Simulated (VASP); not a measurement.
These are PBE GGA, VASP's PBE PAW potentials (set 64) (plane waves; VASP 6.6.1) values and carry that method's errors.

The input files of a VASP run:

POSCAR:
```
Ni3Si(111) slab
1
    4.9580140797     0.0000000000     0.0000000000
   -2.4790070398     4.2937653047     0.0000000000
    0.0000000000     0.0000000000    25.1027468344
Si Ni
5 15
Direct
  0.3333330000   0.6666670000   0.3387350000
  0.6666670000   0.3333330000   0.4193670000
  0.0000000000   0.0000000000   0.5000000000
  0.3333330000   0.6666670000   0.5806330000
  0.6666670000   0.3333330000   0.6612650000
  0.8333330000   0.1666670000   0.3387350000
  0.8333330000   0.6666670000   0.3387350000
  0.3333330000   0.1666670000   0.3387350000
  0.1666670000   0.8333330000   0.4193670000
  0.1666670000   0.3333330000   0.4193670000
  0.6666670000   0.8333330000   0.4193670000
  0.5000000000   0.5000000000   0.5000000000
  0.5000000000   0.0000000000   0.5000000000
  0.0000000000   0.5000000000   0.5000000000
  0.8333330000   0.1666670000   0.5806330000
  0.8333330000   0.6666670000   0.5806330000
  0.3333330000   0.1666670000   0.5806330000
  0.1666670000   0.8333330000   0.6612650000
  0.1666670000   0.3333330000   0.6612650000
  0.6666670000   0.8333330000   0.6612650000
```

**INCAR**
```
ALGO  =  Normal
DIPOL  =  0.5 0.5 0.5
EDIFF  =  1E-5
EDIFFG  =  -0.03
ENCUT  =  400
GGA  =  PE
IBRION  =  2
IDIPOL  =  3
ISIF  =  2
ISMEAR  =  1
LASPH  =  .TRUE.
LCHARG  =  .FALSE.
LDIPOL  =  .TRUE.
LMAXMIX  =  4
LREAL  =  Auto
LWAVE  =  .TRUE.
NELM  =  100
NELMIN  =  4
NSW  =  50
PREC  =  Normal
SIGMA  =  0.1
SYSTEM  =  Ni3Si(111) slab
```

**KPOINTS**
```
Automatic mesh
0
Gamma
7 7 1
0 0 0
```

POTCAR, in this order: Si Ni (PBE.64 set). Program: vasp_std.

Question: Estimate the energy per atom (σ→0), band gap (on the k-mesh).

Answer: 
```
Quantity                                                     Value
------------------------  ----------------------------------------
energy per atom (σ→0)                               -5.670 eV/atom
band gap (on the k-mesh)  none (metal, semimetal or under 0.01 eV)
```

File OSZICAR:
```
...
   7 F= -.11338800E+03 E0= -.11339124E+03  d E =-.179591E-02
       N       E                     dE             d eps       ncg     rms          rms(c)
DAV:   1    -0.113388333574E+03   -0.33623E-03   -0.16239E-01  1632   0.127E+00    0.559E-02
DAV:   2    -0.113389021706E+03   -0.68813E-03   -0.34455E-03  2236   0.721E-01    0.313E-01
DAV:   3    -0.113388399367E+03    0.62234E-03   -0.19790E-03  1940   0.624E-01    0.360E-02
DAV:   4    -0.113388449413E+03   -0.50047E-04   -0.22334E-04  2398   0.118E-01    0.456E-02
DAV:   5    -0.113388452181E+03   -0.27681E-05   -0.76694E-05  1646   0.135E-01
   8 F= -.11338845E+03 E0= -.11339168E+03  d E =-.450982E-03
```

The cell is a thin slab with vacuum, built from Ni3Si (L1_2): (111) face. The run is not spin-polarised, so no magnetic state was tried.
